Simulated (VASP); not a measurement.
# The low-index faces of Pd, part 2 of 4

Aim: compare the low-index faces of Pd at one level of theory.

VASP 6.6.1; PBEsol; plane waves and PAW (Pd).

So far. Step 3 (The bulk reference, job self-consistent run, k-mesh …): The run ends at a pressure of -0.55 GPa.

## 4. Relaxing the slab, 7 atoms, face Pd(111)

System of this step: Pd(111). The cell holds 7 atoms: 7 Pd. Its edges and angles: a = 2.738 Å, b = 2.738 Å, c = 28.412 Å, α = 90.0°, β = 90.0°, γ = 60.0°. It derives from Pd. 7 layers of fcc Pd, cut at this functional's lattice. Vacuum lies along c.

All atoms relax at the fixed cell.

INCAR reads:

```
SYSTEM = Pd
PREC = Normal
ENCUT = 320
EDIFF = 1E-05
NELM = 120
ISMEAR = 1
SIGMA = 0.15
LREAL = .FALSE.
ALGO = Fast
GGA = PS
NBANDS = 43
LASPH = .TRUE.
LORBIT = 11
LWAVE = .FALSE.
LCHARG = .FALSE.
KPAR = 4
IBRION = 2
NSW = 40
ISIF = 2
EDIFFG = -0.03
POTIM = 0.4
MAXMIX = 40
```

POSCAR reads:

```
Pd
1.0
    2.7377071689      0.0000000000      0.0000000000
    1.3688535844      2.3709239564      0.0000000000
    0.0000000000      0.0000000000     28.4119712577
Pd
7
Direct
    0.0000000000      0.0000000000      0.2639732400
    0.3333333300      0.3333333300      0.3426488200
    0.6666666700      0.6666666700      0.4213244100
    0.0000000000      0.0000000000      0.5000000000
    0.3333333300      0.3333333300      0.5786755900
    0.6666666700      0.6666666700      0.6573511800
    0.0000000000      0.0000000000      0.7360267600
```

KPOINTS reads:

```
Automatic mesh
0
Gamma
15 15 1
0 0 0
```

Potentials, in the order of the species: Pd (PBE family, release 64).

The run is started by

```sh
> mpirun -np 4 vasp_std
```

What it wrote:

```text
[banner, memory and clock lines left out]
running    4 mpi-ranks, on    1 nodes
 distrk:  each k-point on    1 cores,    4 groups
 distr:  one band on    1 cores,    1 groups

 POSCAR found type information on POSCAR Pd
 POSCAR found :  1 types and       7 ions
 [... a notice as in an earlier step ...]

 LDA part: xc-table for (Slater+PW92), standard interpolation
 POSCAR, INCAR and KPOINTS ok, starting setup
 FFT: planning ... GRIDC
 FFT: planning ... GRID_SOFT
 FFT: planning ... GRID
 WAVECAR not read
 entering main loop
       N       E                     dE             d eps       ncg     rms          rms(c)
DAV:   1     0.352777732127E+03    0.35278E+03   -0.26800E+04  2365   0.102E+03
DAV:   2    -0.276182308504E+02   -0.38040E+03   -0.36420E+03  2652   0.270E+02
DAV:   3    -0.423974097265E+02   -0.14779E+02   -0.13769E+02  2666   0.503E+01
DAV:   4    -0.429347396780E+02   -0.53733E+00   -0.48960E+00  2701   0.892E+00
DAV:   5    -0.429481721082E+02   -0.13432E-01   -0.13427E-01  2622   0.149E+00    0.214E+01
RMM:   6    -0.405618106803E+02    0.23864E+01   -0.74287E+00  2338   0.152E+01    0.976E+00
RMM:   7    -0.447487750002E+02   -0.41870E+01   -0.21772E+00  2334   0.636E+00    0.184E+01
RMM:   8    -0.407287489342E+02    0.40200E+01   -0.10585E+00  2333   0.476E+00    0.662E+00
RMM:   9    -0.415682718104E+02   -0.83952E+00   -0.10127E+00  2338   0.450E+00    0.980E+00
RMM:  10    -0.408257213019E+02    0.74255E+00   -0.50468E-01  2333   0.346E+00    0.594E+00
RMM:  11    -0.405827108808E+02    0.24301E+00   -0.13411E-01  2334   0.185E+00    0.444E+00
RMM:  12    -0.404267157239E+02    0.15600E+00   -0.51535E-02  2338   0.924E-01    0.148E+00
RMM:  13    -0.404169027955E+02    0.98129E-02   -0.15514E-02  2337   0.565E-01    0.764E-01
RMM:  14    -0.404135013165E+02    0.34015E-02   -0.19950E-03  2335   0.222E-01    0.324E-01
RMM:  15    -0.404127195154E+02    0.78180E-03   -0.71579E-04  2350   0.109E-01    0.133E-01
RMM:  16    -0.404125382922E+02    0.18122E-03   -0.23238E-04  2325   0.648E-02    0.409E-02
RMM:  17    -0.404125094491E+02    0.28843E-04   -0.12357E-04  2130   0.460E-02    0.588E-02
RMM:  18    -0.404125424701E+02   -0.33021E-04   -0.59336E-05  1836   0.310E-02    0.153E-02
RMM:  19    -0.404126845902E+02   -0.14212E-03   -0.29361E-05  1527   0.164E-02    0.208E-02
RMM:  20    -0.404127797635E+02   -0.95173E-04   -0.23803E-05  1457   0.148E-02    0.909E-03
RMM:  21    -0.404128330470E+02   -0.53283E-04   -0.10504E-05  1350   0.107E-02    0.730E-03
RMM:  22    -0.404128709330E+02   -0.37886E-04   -0.31547E-06  1284   0.677E-03    0.343E-03
RMM:  23    -0.404128979752E+02   -0.27042E-04   -0.95959E-07   558   0.391E-03    0.362E-03
RMM:  24    -0.404129114680E+02   -0.13493E-04   -0.96861E-07   697   0.414E-03    0.241E-03
RMM:  25    -0.404129169873E+02   -0.55193E-05   -0.53056E-07   390   0.315E-03
   1 F= -.40412917E+02 E0= -.40410532E+02  d E =-.404129E+02
 curvature:   0.00 expect dE= 0.000E+00 dE for cont linesearch  0.000E+00
 trial: gam= 0.00000 g(F)=  0.475E-03 g(S)=  0.000E+00 ort = 0.000E+00 (trialstep = 0.100E+01)
 search vector abs. value=  0.475E-03
 bond charge predicted
       N       E                     dE             d eps       ncg     rms          rms(c)
DAV:   1    -0.404131498585E+02   -0.23839E-03   -0.10927E-01  2394   0.134E+00    0.533E-02
RMM:   2    -0.404132843017E+02   -0.13444E-03   -0.11924E-03  2341   0.198E-01    0.730E-02
RMM:   3    -0.404132596158E+02    0.24686E-04   -0.17354E-04  2314   0.736E-02    0.254E-02
RMM:   4    -0.404132525702E+02    0.70456E-05   -0.34075E-05  1610   0.320E-02
   2 F= -.40413253E+02 E0= -.40410899E+02  d E =-.335583E-03
 trial-energy change:   -0.000336  1 .order   -0.000287   -0.000475   -0.000099
 step:   1.1401(harm=  1.2637)  dis= 0.00293  next Energy=   -40.413260 (dE=-0.343E-03)
 reached required accuracy - stopping structural energy minimisation
```

Elapsed: 26 s, on 4 MPI ranks of AMD EPYC 7R43, shared host; peak memory 0.66 GiB; 99 s of CPU time.

From OUTCAR (step 4):

```text
  LATTYP: Found a hexagonal cell.
 ALAT       =     2.7377071689
 C/A-ratio  =    10.3780168970

 Subroutine GETGRP returns: Found 12 space group operations
 (whereof 12 operations were pure point group operations)

The static configuration has the point symmetry D_3d.

 Found     27 irreducible k-points:

   k-points           NKPTS =     27   k-points in BZ     NKDIM =     27   number of bands    NBANDS=     43

   dimension x,y,z NGX =    12 NGY =   12 NGZ =  126
   dimension x,y,z NGXF=    24 NGYF=   24 NGZF=  252

   ENCUT  =  320.0 eV  23.52 Ry    4.85 a.u.   3.99  3.99 41.44*2*pi/ulx,y,z

   NELECT =      70.0000    total number of electrons

 E-fermi :   3.0443

 k-point     1 :       0.0000    0.0000    0.0000
  band No.  band energies     occupation
    ...
     37       2.5559      2.00004
     38       2.8740      2.06814
     39       2.8740      2.06814
     40       3.0095      1.38086
     41       3.0095      1.38072
     42       3.9065     -0.00000
     43       4.2725     -0.00000

 k-point     2 :       0.0667    0.0000    0.0000
  band No.  band energies     occupation
    ...
     36       2.5173      2.00001
     37       2.5594      2.00005
     38       2.7059      2.00642
     39       2.8786      2.06569
     40       3.0175      1.29746
     41       3.4043     -0.00358
     42       4.4369     -0.00000
     43       4.8979     -0.00000

  Total       -2.8996357     -2.8996357     -0.5965010      0.0000000      0.0000000      0.0000000
  in kB      -25.1911520    -25.1911520     -5.1822188      0.0000000      0.0000000      0.0000000
  external PRESSURE =     -18.5215076 kB  Pullay stress =       0.0000000 kB

  energy-cutoff  :      320.00
  volume of cell :      184.42
      direct lattice vectors                 reciprocal lattice vectors
     2.737707169  0.000000000  0.000000000     0.365269161 -0.210888248  0.000000000
     1.368853584  2.370923956  0.000000000     0.000000000  0.421776497  0.000000000
     0.000000000  0.000000000 28.411971258     0.000000000  0.000000000  0.035196431

 POSITION                                       TOTAL-FORCE (eV/Angst)
 -----------------------------------------------------------------------------------
      4.10656      2.37092      7.49840        -0.000000     -0.000000     -0.009084
      1.36885      0.79031      9.73790         0.000000      0.000000      0.013993
      2.73771      1.58062     11.97059         0.000000     -0.000000      0.013657
      2.73771      0.00000     14.20599         0.000000     -0.000000      0.000000
      1.36885      0.79031     16.44138         0.000000     -0.000000     -0.013657
      2.73771      1.58062     18.67407         0.000000     -0.000000     -0.013993
      0.00000      0.00000     20.91357        -0.000000      0.000000      0.009084
 -----------------------------------------------------------------------------------
    total drift:                                0.000000      0.000000      0.000000

  FREE ENERGIE OF THE ION-ELECTRON SYSTEM (eV)
  ---------------------------------------------------
  free  energy   TOTEN  =       -40.4132525702 eV

  energy  without entropy=      -40.4061925401  energy(sigma->0) =      -40.41089923

 total charge
# of ion       s       p       d       tot
------------------------------------------
    1        0.470   0.370   8.473   9.313
    2        0.485   0.499   8.450   9.434
    3        0.491   0.503   8.455   9.449
    4        0.493   0.502   8.456   9.451
    5        0.491   0.503   8.455   9.449
    6        0.485   0.499   8.450   9.434
    7        0.470   0.370   8.473   9.313
--------------------------------------------------
tot          3.385   3.245  59.213  65.843

[... 1 part as in an earlier step ...]

[... 7 further parts left out ...]
```

The run keeps the 12 symmetry operations of its start, so it cannot find a distortion of lower symmetry.

Hardly anything moved in the relaxation; the energy changed by under 0.2 meV an atom.

This step gave:

| Quantity | Value |
| --- | --- |
| electronic cycles | 29 |
| electrons | 70 |
| free energy (TOTEN) | -40.41 eV |
| energy at zero smearing | -40.41 eV |
| Fermi energy | 3.044 eV |

The run ended after 2 ionic steps, 0.000 eV below its first step, once the forces on the free atoms met EDIFFG = -0.03.

## 5. Vacuum level and density of states, 7 atoms, face Pd(111)

A static run writes the electrostatic potential without exchange and correlation (LVHAR), which is flat in the vacuum and gives the level to count from. The dipole correction cancels the field that unlike faces would set up across the vacuum.

INCAR reads:

```
SYSTEM = Pd
PREC = Normal
ENCUT = 320
EDIFF = 1E-06
NELM = 120
ISMEAR = 1
SIGMA = 0.15
LREAL = .FALSE.
ALGO = Fast
GGA = PS
NBANDS = 43
LASPH = .TRUE.
LORBIT = 11
LWAVE = .FALSE.
LCHARG = .TRUE.
KPAR = 4
IDIPOL = 3
LDIPOL = .TRUE.
DIPOL = 0.5 0.5 0.5
LVHAR = .TRUE.
LVACPOTAV = .TRUE.
NEDOS = 1500
```

POSCAR reads:

```
Pd
1.0
    2.7377071689      0.0000000000      0.0000000000
    1.3688535844      2.3709239564      0.0000000000
    0.0000000000      0.0000000000     28.4119712577
Pd
7
Direct
    0.0000000000      0.0000000000      0.2639169030
    0.3333333300      0.3333333300      0.3427392414
    0.6666666700      0.6666666700      0.4213220270
    0.0000000000      0.0000000000      0.5000000000
    0.3333333300      0.3333333300      0.5786779730
    0.6666666700      0.6666666700      0.6572607586
    0.0000000000      0.0000000000      0.7360830970
```

KPOINTS is that of step 4.

The run is started by

```sh
> mpirun -np 4 vasp_std
```

What it wrote:

```text
[... set-up lines as in an earlier step ...]
 entering main loop
       N       E                     dE             d eps       ncg     rms          rms(c)
DAV:   1     0.352742644310E+03    0.35274E+03   -0.26800E+04  2365   0.102E+03
DAV:   2    -0.276190469681E+02   -0.38036E+03   -0.36417E+03  2652   0.270E+02
DAV:   3    -0.423960238285E+02   -0.14777E+02   -0.13767E+02  2658   0.503E+01
DAV:   4    -0.429345435684E+02   -0.53852E+00   -0.49107E+00  2709   0.894E+00
DAV:   5    -0.429479995489E+02   -0.13456E-01   -0.13451E-01  2622   0.149E+00    0.214E+01
RMM:   6    -0.405611986723E+02    0.23868E+01   -0.74294E+00  2339   0.152E+01    0.975E+00
RMM:   7    -0.446733989914E+02   -0.41122E+01   -0.21413E+00  2436   0.631E+00    0.183E+01
RMM:   8    -0.407272116513E+02    0.39462E+01   -0.10430E+00  2485   0.472E+00    0.661E+00
RMM:   9    -0.415772210492E+02   -0.85001E+00   -0.10139E+00  2527   0.449E+00    0.982E+00
RMM:  10    -0.408093306385E+02    0.76789E+00   -0.49063E-01  2448   0.343E+00    0.587E+00
RMM:  11    -0.405758682162E+02    0.23346E+00   -0.12529E-01  2377   0.178E+00    0.435E+00
RMM:  12    -0.404249766747E+02    0.15089E+00   -0.48350E-02  2500   0.892E-01    0.137E+00
RMM:  13    -0.404176808103E+02    0.72959E-02   -0.15167E-02  2447   0.558E-01    0.797E-01
RMM:  14    -0.404136470558E+02    0.40338E-02   -0.23166E-03  2462   0.241E-01    0.279E-01
RMM:  15    -0.404130587523E+02    0.58830E-03   -0.67360E-04  2520   0.106E-01    0.131E-01
RMM:  16    -0.404128754682E+02    0.18328E-03   -0.23972E-04  2534   0.647E-02    0.409E-02
RMM:  17    -0.404128421614E+02    0.33307E-04   -0.11427E-04  2566   0.442E-02    0.497E-02
RMM:  18    -0.404128823471E+02   -0.40186E-04   -0.57184E-05  2561   0.296E-02    0.152E-02
RMM:  19    -0.404130314757E+02   -0.14913E-03   -0.30765E-05  2448   0.163E-02    0.207E-02
RMM:  20    -0.404131187426E+02   -0.87267E-04   -0.20928E-05  2293   0.139E-02    0.902E-03
RMM:  21    -0.404131720923E+02   -0.53350E-04   -0.10401E-05  2059   0.101E-02    0.592E-03
RMM:  22    -0.404132119575E+02   -0.39865E-04   -0.23057E-06  1622   0.599E-03    0.372E-03
RMM:  23    -0.404132378169E+02   -0.25859E-04   -0.12638E-06  1525   0.384E-03    0.320E-03
RMM:  24    -0.404132502462E+02   -0.12429E-04   -0.72310E-07  1390   0.241E-03    0.247E-03
RMM:  25    -0.404132555670E+02   -0.53208E-05   -0.45369E-07   992   0.171E-03    0.239E-03
RMM:  26    -0.404132565737E+02   -0.10067E-05   -0.14297E-07   675   0.125E-03    0.205E-03
RMM:  27    -0.404132568467E+02   -0.27299E-06   -0.69429E-08   485   0.106E-03
 -----------------------------------------------------------------------------
|                                                                             |
|           W    W    AA    RRRRR   N    N  II  N    N   GGGG   !!!           |
|           W    W   A  A   R    R  NN   N  II  NN   N  G    G  !!!           |
|           W    W  A    A  R    R  N N  N  II  N N  N  G       !!!           |
|           W WW W  AAAAAA  RRRRR   N  N N  II  N  N N  G  GGG   !            |
|           WW  WW  A    A  R   R   N   NN  II  N   NN  G    G                |
|           W    W  A    A  R    R  N    N  II  N    N   GGGG   !!!           |
|                                                                             |
|     Did not find any points to average over, which means that no vacuum     |
|     field-free region was found. Please increase the size of  your cell     |
|     in the dimension of the dipole correction to obtain accurate            |
|     workfunction values.                                                    |
|                                                                             |
 -----------------------------------------------------------------------------

   1 F= -.40413257E+02 E0= -.40410900E+02  d E =-.707073E-02
```

Run time: 24 s. Hardware: 4 MPI ranks; peak memory 0.65 GiB.

Parts of OUTCAR (step 5):

```text
   NELECT =      70.0000    total number of electrons

 dipolmoment           0.000000      0.000000     -0.000000 electrons x Angstroem

 E-fermi :   3.0434

 k-point     1 :       0.0000    0.0000    0.0000
  band No.  band energies     occupation
    ...
     37       2.5551      2.00004
     38       2.8730      2.06817
     39       2.8730      2.06817
     40       3.0086      1.38091
     41       3.0086      1.38079
     42       3.9061     -0.00000
     43       4.2721     -0.00000

  Total       -2.8621203     -2.8621203     -0.5594757      0.0000000      0.0000000      0.0000000
  in kB      -24.8652296    -24.8652296     -4.8605546      0.0000000      0.0000000      0.0000000
  external PRESSURE =     -18.1970046 kB  Pullay stress =       0.0000000 kB

 POSITION                                       TOTAL-FORCE (eV/Angst)
 -----------------------------------------------------------------------------------
      0.00000      0.00000      7.49840        -0.000000     -0.000000     -0.018107
      1.36885      0.79031      9.73790         0.000000      0.000000      0.028709
      2.73771      1.58062     11.97059         0.000000      0.000000      0.012728
      0.00000      0.00000     14.20599         0.000000      0.000000     -0.000000
      1.36885      0.79031     16.44138        -0.000000     -0.000000     -0.012728
      2.73771      1.58062     18.67407        -0.000000     -0.000000     -0.028709
      0.00000      0.00000     20.91357         0.000000      0.000000      0.018107
 -----------------------------------------------------------------------------------
    total drift:                                0.000000      0.000000      0.000000

  FREE ENERGIE OF THE ION-ELECTRON SYSTEM (eV)
  ---------------------------------------------------
  free  energy   TOTEN  =       -40.4132568467 eV

  energy  without entropy=      -40.4061861184  energy(sigma->0) =      -40.41089994

 vacuum level on the upper side and lower side of the slab         8.383         8.383

[... 7 parts as in an earlier step ...]

[... 10 further parts left out ...]
```

This step gave:

* electronic cycles: 27
* Fermi energy: 3.043 eV
* dipole moment: 0, 0, 0 e·Å
* vacuum levels: 8.402, 8.402 eV
* work functions of the upper and lower face: 5.359, 5.359 eV

The planar average of the electrostatic potential oscillates, so the rows of the table below give means over windows of 2.25 Å about each position, cut where the curve ends. Its maxima inside the range that stand out by 2 % of the span (Å: eV): 8.6: 1.24, 10.8: 1.02, 13.1: 1.07, 15.3: 1.07, 17.6: 1.02, 19.8: 1.24. Its minima: 7.6: -20.2, 9.7: -20.4, 12.0: -20.5, 14.2: -20.5, 16.5: -20.5, 18.7: -20.4, 20.9: -20.2.

Zero at the Fermi level. Planar average of the electrostatic potential against height; means over each step:

```csv
height (Å),planar average of the electrostatic potential (eV)
1.12,5.36
3.38,5.36
5.62,4.09
7.88,-9.60
10.12,-9.87
12.38,-9.89
14.62,-9.88
16.88,-9.90
19.12,-9.77
21.38,-8.30
23.62,5.25
25.88,5.36
28.12,5.36
```

Density of states in the PAW spheres, an atom over height of the layer and energy from the Fermi level.

Values in states/eV, 22 rows by 7 columns, each cell a mean:
```
0.38 0.32 0.37 0.41 0.37 0.32 0.38
2.02 2.36 2.23 2.10 2.23 2.36 2.02
2.42 2.05 1.73 1.73 1.73 2.05 2.42
2.21 1.67 1.39 1.67 1.39 1.67 2.21
2.28 1.44 1.73 1.71 1.73 1.44 2.28
2.00 1.44 1.82 1.61 1.82 1.44 2.00
2.21 1.44 1.36 1.59 1.36 1.44 2.21
2.56 2.05 2.00 1.85 2.00 2.05 2.56
2.08 2.38 2.45 2.54 2.45 2.38 2.08
1.27 1.58 1.68 1.57 1.68 1.58 1.27
1.39 1.41 1.60 1.52 1.60 1.41 1.39
1.27 1.50 1.21 1.42 1.21 1.50 1.27
1.56 2.02 1.48 1.54 1.48 2.02 1.56
0.90 2.05 2.09 1.90 2.09 2.05 0.90
0.35 1.18 1.54 1.51 1.54 1.18 0.35
0.09 0.29 0.46 0.51 0.46 0.29 0.09
0.05 0.12 0.10 0.11 0.10 0.12 0.05
0.02 0.08 0.10 0.08 0.10 0.08 0.02
0.01 0.05 0.06 0.05 0.06 0.05 0.01
0.00 0.02 0.03 0.04 0.03 0.02 0.00
0.00 0.00 0.00 0.00 0.00 0.00 0.00
0.00 0.00 0.00 0.00 0.00 0.00 0.00
```
Columns: height of the layer (Å) from 7.5 to 20.9; rows upwards: energy from the Fermi level (eV) from -7.9 to 0.5.

Valence density in the ca plane at fractional y = 0.000, with atoms of Pd within 0.2 Å of it. It is the smooth field of the valence electrons, not physical close to the nuclei.

Ten steps, logarithmic in the rise over the least value, from '0' (0.0 e/Å³) to '9' (5.7 e/Å³), each cell a mean:
```
33223333346898643333322333346899752000000000
44333444345787543444333444335677632000000000
55434555434555434555434555433455421000000000
65444665433343334566444566433343321000000000
65434565433444334565434565433444321000000000
54333454335676433454333454434676531000000000
43323343346898643343323343335788742000000000
33222333347999743333222333346899852100000000
```
Columns run along c (16.0 Å, from fractional 0.35 to 0.91 of the cell), rows up along a (2.7 Å). Atoms in or near the plane, at fractional coordinates: Pd at (0.50, 0.00), Pd at (0.74, 0.00).

The map of layer states is cut here 0.5 eV above the Fermi level, so it leaves out the states above that.

The vacuum level lies 5.36 eV above the Fermi level at the upper face; both faces agree, as the slab has next to no dipole.

The program found no field-free point at its default tolerance, and its printed vacuum level lies off the flat part of the planar average, by -0.02 eV at the upper face; the levels here are read from the flat part.

On this mesh the fine structure of the density of states is sampling noise, and high empty states may be cut by the number of bands.

(Part 2 of 4 ends here.)

[Lines on the potential files, build, host, timing and source positions are cut from VASP's logs without a mark.]

[Logs are printed without paths, hosts, clocks, repeated set-up lines and the standing remarks that a program may print on its own settings, such as how far it seeks lower states.]

[Hosts, paths, dates, database ids (printed as entryN), source tags and the programs' standing remarks are cut or masked in the printed files.]

[Runs that stopped without an error message from VASP are left out.]

[In band tables of VASP the shares of atoms and orbitals are scaled to a sum of 1 inside the atoms' spheres.]
